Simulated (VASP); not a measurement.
# LaPt2 (Fm-3m) in VASP: single point with r2SCAN

Aim: the single point of LaPt2 with r2SCAN.

All numbers are computed with VASP 6.6.1; they aren't measurements. Logs are shortened: lines on timing, memory, paths and dates and some standing lists are left out, and cuts for length are marked.

## Step 1: The cell of the first run

It takes space group Fm-3m (No. 225, cubic). The conventional cell has a = 6.064 Å, b = 6.064 Å, c = 6.064 Å, α = 90.00°, β = 90.00°, γ = 90.00°. La (site symmetry m-3m) has 8 Pt at 2.63 Å within 3.5 Å. Pt (site symmetry -43m) has 4 La at 2.63 Å and 6 Pt at 3.03 Å within 3.5 Å.

## Step 2: Single point, r2SCAN

File POSCAR:

```
LaPt2
1.0
    0.0000000000      3.0319140000      3.0319140000
    3.0319140000      0.0000000000      3.0319140000
    3.0319140000      3.0319140000      0.0000000000
La Pt
1 2
Direct
    0.0000000000      0.0000000000      0.0000000000
    0.2500000000      0.2500000000      0.2500000000
    0.7500000000      0.7500000000      0.7500000000
```

File INCAR.step1:

```
ALGO = Normal
EDIFF = 1E-5
ENCUT = 550
GGA = PE
GGA_COMPAT = False
ISMEAR = 1
LASPH = True
LCHARG = False
LMAXMIX = 6
LREAL = False
LWAVE = True
NBANDS = 22
NELM = 200
PREC = Accurate
SIGMA = 0.024
```

File INCAR.step2:

```
ALGO = Normal
EDIFF = 1E-6
ENCUT = 550
GGA_COMPAT = False
ISIF = 2
ISMEAR = 1
ISTART = 1
LASPH = True
LCHARG = False
LMAXMIX = 6
LMIXTAU = True
LREAL = False
LWAVE = False
METAGGA = R2SCAN
NBANDS = 22
NELM = 200
PREC = Accurate
SIGMA = 0.024
```

File KPOINTS:

```
k-points
0
Gamma
  7 7 7
```

Potentials or basis: VASP PAW PBE potentials, release 64 (La, Pt).

On the command line:

```console
cat potpaw_PBE.64/La/POTCAR potpaw_PBE.64/Pt/POTCAR > POTCAR
cp INCAR.step1 INCAR
mpirun -np 1 vasp_std > vasp.out
cp INCAR.step2 INCAR
mpirun -np 1 vasp_std > vasp.out
```

OUTCAR:

```text
EDIFF = 1E-6
   ENCUT = 550
   ISIF = 2
   ISMEAR = 1
   ISTART = 1
   LASPH = True
   LREAL = False
   METAGGA = R2SCAN
   NELM = 200
   PREC = Accurate

 ion  position               nearest neighbor table
   1  0.000  0.000  0.000-   3 2.63   3 2.63   3 2.63   2 2.63   3 2.63   2 2.63   2 2.63   2 2.63

   2  0.250  0.250  0.250-   1 2.63   1 2.63   1 2.63   1 2.63   3 3.03   3 3.03   3 3.03   3 3.03
                             3 3.03   3 3.03
   3  0.750  0.750  0.750-   1 2.63   1 2.63   1 2.63   1 2.63   2 3.03   2 3.03   2 3.03   2 3.03
                             2 3.03   2 3.03

  LATTYP: Found a face centered cubic cell.
 ALAT       =     6.0638280000

  Lattice vectors:

 A1 = (   0.0000000000,   3.0319140000,   3.0319140000)
 A2 = (   3.0319140000,   0.0000000000,   3.0319140000)
 A3 = (   3.0319140000,   3.0319140000,   0.0000000000)

Analysis of symmetry for initial positions (statically):
=====================================================================
 Subroutine PRICEL returns:
 Original cell was already a primitive cell.

 Routine SETGRP: Setting up the symmetry group for a
 face centered cubic supercell.

 Subroutine GETGRP returns: Found 48 space group operations
 (whereof 48 operations were pure point group operations)
 out of a pool of 48 trial point group operations.

The static configuration has the point symmetry O_h .

Analysis of symmetry for dynamics (positions and initial velocities):
=====================================================================
 Subroutine PRICEL returns:
 Original cell was already a primitive cell.

 Routine SETGRP: Setting up the symmetry group for a
 face centered cubic supercell.

 Subroutine GETGRP returns: Found 48 space group operations
 (whereof 48 operations were pure point group operations)
 out of a pool of 48 trial point group operations.

The dynamic configuration has the point symmetry O_h .

 Subroutine INISYM returns: Found 48 space group operations
 (whereof 48 operations are pure point group operations),
 and found     1 'primitive' translations

----------------------------------------------------------------------------------------

                                     Primitive cell

  volume of cell :      55.7418

  direct lattice vectors                    reciprocal lattice vectors
     0.000000000  3.031914000  3.031914000    -0.164912329  0.164912329  0.164912329
     3.031914000  0.000000000  3.031914000     0.164912329 -0.164912329  0.164912329
     3.031914000  3.031914000  0.000000000     0.164912329  0.164912329 -0.164912329

  length of vectors
     4.287773899  4.287773899  4.287773899     0.285636533  0.285636533  0.285636533

  position of ions in fractional coordinates (direct lattice)
     0.000000000  0.000000000  0.000000000
     0.250000000  0.250000000  0.250000000
     0.750000000  0.750000000  0.750000000

  ion indices of the primitive-cell ions
   primitive index   ion index
                 1           1
                 2           2
                 3           3

----------------------------------------------------------------------------------------

 KPOINTS: k-points

Automatic generation of k-mesh.
 Grid dimensions read from file:
 generate k-points for:    7    7    7

 Generating k-lattice:

  Cartesian coordinates                     Fractional coordinates (reciprocal lattice)
    -0.023558904  0.023558904  0.023558904     0.142857143  0.000000000  0.000000000
     0.023558904 -0.023558904  0.023558904     0.000000000  0.142857143  0.000000000
     0.023558904  0.023558904 -0.023558904     0.000000000  0.000000000  0.142857143

  Length of vectors
     0.040805219  0.040805219  0.040805219

  Shift w.r.t. Gamma in fractional coordinates (k-lattice)
     0.000000000  0.000000000  0.000000000

 Subroutine IBZKPT returns following result:
 ===========================================

 Found     20 irreducible k-points:

 Following reciprocal coordinates:
            Coordinates               Weight
  0.000000  0.000000  0.000000      1.000000
  0.142857  0.000000  0.000000      8.000000
  0.285714  0.000000  0.000000      8.000000
  0.428571  0.000000  0.000000      8.000000
  0.142857  0.142857  0.000000      6.000000
  0.285714  0.142857  0.000000     24.000000
[... 12 lines left out ...]
 -0.428571  0.428571  0.142857     24.000000
 -0.285714  0.428571  0.142857     24.000000
   k-points           NKPTS =     20   k-points in BZ     NKDIM =     20   number of bands    NBANDS=     22
   number of dos      NEDOS =    301   number of ions     NIONS =      3
   total plane-waves  NPLWV =  46656
   dimension x,y,z NGX =    36 NGY =   36 NGZ =   36
   dimension x,y,z NGXF=    72 NGYF=   72 NGZF=   72
   ions per type =               1   2
   NGX,Y,Z   is equivalent  to a cutoff of  13.96, 13.96, 13.96 a.u.
   NGXF,Y,Z  is equivalent  to a cutoff of  27.92, 27.92, 27.92 a.u.
 SYSTEM =  unknown system
   PREC   = accura    normal or accurate (medium, high low for compatibility)
   ISTART =      1    job   : 0-new  1-cont  2-samecut
   ICHARG =      0    charge: 1-file 2-atom 10-const
   ISPIN  =      1    spin polarized calculation?
   LNONCOLLINEAR =      F non collinear calculations
   LSORBIT =      F    spin-orbit coupling
   LASPH  =      T    aspherical Exc in radial PAW
   ENCUT  =  550.0 eV  40.42 Ry    6.36 a.u.   8.20  8.20  8.20*2*pi/ulx,y,z
   NELM   =    200;   NELMIN=  2; NELMDL=  0     # of ELM steps
   EDIFF  = 0.1E-05   stopping-criterion for ELM
   LREAL  =      F    real-space projection
   EDIFFG = 0.1E-04   stopping-criterion for IOM
   NSW    =      0    number of steps for IOM
   IBRION =     -1    ionic relax: 0-MD 1-quasi-New 2-CG
   NFREE  =      0    steps in history (QN), initial steepest desc. (CG)
   ISIF   =      2    stress and relaxation
   ISYM   =      2    0-nonsym 1-usesym 2-fastsym
   POTIM  = 0.5000    time-step for ionic-motion
   TEBEG  =    0.0;   TEEND  =   0.0 temperature during run
   PSTRESS=    0.0 pullay stress
   NELECT =      31.0000    total number of electrons
   NUPDOWN=      -1.0000    fix difference up-down
   EMIN   =  10.00;   EMAX   =-10.00  energy-range for DOS
   EFERMI =   0.00;   METHOD = LEGACY
   ISMEAR =     1;   SIGMA  =   0.02  broadening in eV -4-tet -1-fermi 0-gaus
   EFERMI_NEDOS =   21; number of points for ismear=-14 and -15
   IALGO  =     38    algorithm
   IMIX   =      4    mixing-type and parameters
     AMIX     =   0.40;   BMIX     =  1.00
     AMIX_MAG =   1.60;   BMIX_MAG =  1.00
  volume/ion in A,a.u.               =      18.58       125.39
  Fermi-wavevector in a.u.,A,eV,Ry     =   1.346279  2.544099 24.660126  1.812468
  Thomas-Fermi vector in A             =   2.474124
   LORBIT       =      0    0 simple, 1 ext, 2 COOP (PROOUT), +10 PAW based schemes
   METAGGA = R2SCAN    functional components
   LHFCALC =     F    Hartree Fock is set to
   AEXX    =    0.0000 exact exchange contribution
   IVDW    =     0    specifies the selected vdW correction
   LEPSILON=     F    determine dielectric tensor
   LRPA    =     F    only Hartree local field effects (RPA)
 non-spin polarized calculation
 Methfessel and Paxton  Order N= 1 SIGMA  =   0.02
  energy-cutoff  :      550.00
  volume of cell :       55.74
 maximum number of plane-waves:      1647
 NGX is ok and might be reduce to    36
   NGX = 17   NGY = 17   NGZ = 17

 number of electron      30.9999998 magnetization

 Free energy of the ion-electron system (eV)
  ---------------------------------------------------
  ext. energy  EPLUGINS =         0.00000000
  ---------------------------------------------------
  free energy    TOTEN  =      -131.55030301 eV

  energy without entropy =     -131.54968765  energy(sigma->0) =     -131.55009789

 E-fermi :  11.4448     XC(G=0): -13.0781

 val. band max:       11.4356723779   @ k =  -0.4286   0.2857   0.1429
 cond. band min:      11.4607308323   @ k =   0.4286   0.2857   0.1429
 fundamental gap:      0.0250584544
 Fermi energy:        11.4447702061

 k-point     1 :       0.0000    0.0000    0.0000
  band No.  band energies     occupation
      1     -21.3846      2.00000
      2      -5.4326      2.00000
      3      -5.4326      2.00000
      4      -5.4326      2.00000
      5       4.5803      2.00000
      6       4.8106      2.00000
[... 14 lines left out ...]
     21      15.1432      0.00000
     22      15.1432      0.00000

 k-point     2 :       0.1429    0.0000    0.0000
  band No.  band energies     occupation
      1     -21.3674      2.00000
      2      -5.5093      2.00000
      3      -5.4160      2.00000
      4      -5.4160      2.00000
      5       4.9644      2.00000
      6       4.9644      2.00000
[... 14 lines left out ...]
     21      15.2100      0.00000
     22      15.4090      0.00000

 k-point     3 :       0.2857    0.0000    0.0000
  band No.  band energies     occupation
      1     -21.3285      2.00000
      2      -5.6610      2.00000
      3      -5.3783      2.00000
      4      -5.3783      2.00000
      5       5.4198      2.00000
      6       5.4198      2.00000
[... 14 lines left out ...]
     21      15.3244      0.00000
     22      15.6405      0.00000

 k-point     4 :       0.4286    0.0000    0.0000
  band No.  band energies     occupation
      1     -21.2972      2.00000
      2      -5.7652      2.00000
      3      -5.3478      2.00000
      4      -5.3478      2.00000
      5       6.1088      2.00000
      6       6.1088      2.00000
[... 14 lines left out ...]
     21      15.3943      0.00000
     22      15.6522      0.00000

 k-point     5 :       0.1429    0.1429    0.0000
  band No.  band energies     occupation
      1     -21.3616      2.00000
      2      -5.5545      2.00000
      3      -5.4005      2.00000
      4      -5.4005      2.00000
      5       4.9240      2.00000
      6       5.0284      2.00000
[... 317 lines left out ...]
 k-point    18 :      -0.4286    0.2857    0.1429
  band No.  band energies     occupation
      1     -21.2779      2.00000
      2      -5.7043      2.00000
      3      -5.4966      2.00000
      4      -5.3096      2.00000
      5       5.4728      2.00000
      6       5.5839      2.00000
[... 14 lines left out ...]
     21      15.6430      0.00000
     22      15.7277      0.00000

 k-point    19 :      -0.4286    0.4286    0.1429
  band No.  band energies     occupation
      1     -21.2678      2.00000
      2      -5.8407      2.00000
      3      -5.4068      2.00000
      4      -5.2785      2.00000
      5       5.0019      2.00000
      6       5.5147      2.00000
[... 14 lines left out ...]
     21      15.8150      0.00000
     22      15.8506      0.00000

 k-point    20 :      -0.2857    0.4286    0.1429
  band No.  band energies     occupation
      1     -21.2652      2.00000
      2      -5.6943      2.00000
      3      -5.5601      2.00000
      4      -5.2808      2.00000
      5       5.0971      2.00000
      6       5.4707      2.00000
[... 14 lines left out ...]
     21      15.8520      0.00000
     22      16.0139      0.00000

------------------------ aborting loop because EDIFF is reached ----------------------------------------

  FORCE on cell =-STRESS in cart. coord.  units (eV):
  Direction    XX          YY          ZZ          XY          YZ          ZX
  --------------------------------------------------------------------------------------
  -------------------------------------------------------------------------------------
  Total       18.2925685     18.2925685     18.2925685      0.0000000      0.0000000      0.0000000
  in kB      525.7807024    525.7807024    525.7807024      0.0000000      0.0000000      0.0000000
  external PRESSURE =     525.7807024 kB  Pullay stress =       0.0000000 kB

 VOLUME and BASIS-vectors are now :
 -----------------------------------------------------------------------------
  energy-cutoff  :      550.00
  volume of cell :       55.74
      direct lattice vectors                 reciprocal lattice vectors
     0.000000000  3.031914000  3.031914000    -0.164912329  0.164912329  0.164912329
     3.031914000  0.000000000  3.031914000     0.164912329 -0.164912329  0.164912329
     3.031914000  3.031914000  0.000000000     0.164912329  0.164912329 -0.164912329

 POSITION                                       TOTAL-FORCE (eV/Angst)
 -----------------------------------------------------------------------------------
      0.00000      0.00000      0.00000         0.000000      0.000000     -0.000000
      1.51596      1.51596      1.51596         0.000000      0.000000      0.000000
      4.54787      4.54787      4.54787        -0.000000     -0.000000     -0.000000
 -----------------------------------------------------------------------------------
    total drift:                                0.000000      0.000000      0.000000

  FREE ENERGIE OF THE ION-ELECTRON SYSTEM (eV)
  ---------------------------------------------------
  free  energy   TOTEN  =      -131.5503030085 eV

  energy  without entropy=     -131.5496876510  energy(sigma->0) =     -131.55009789
```

It took 3.3 min on 1 thread of Intel Xeon 8481C, shared host; peak memory 0.24 GiB.

What came out:

| Item | Value |
| --- | --- |
| Free energy | -131.5503 eV |
| Pressure | 52.6 GPa |
| Band gap on the k mesh | zero (an odd number of electrons rules out a gap without spin polarisation) |

Levels at points of the mesh, in eV from the Fermi level:
```csv
k point,band 11,band 12,band 13,band 14,band 15,band 16,band 17,band 18,band 19,band 20
"(0.00, 0.00, 0.00)",-3.22,-3.22,-3.22,-1.42,-1.42,0.56,0.56,0.56,2.05,3.70
```

Caveat: the cell stands under pressure; the PAW data sets were made with another functional, which shifts forces and pressure a little; spin-orbit coupling is left out, which moves the levels of the heavy elements.

The gap in the log of VASP goes by the Fermi energy; the results here count the filled bands.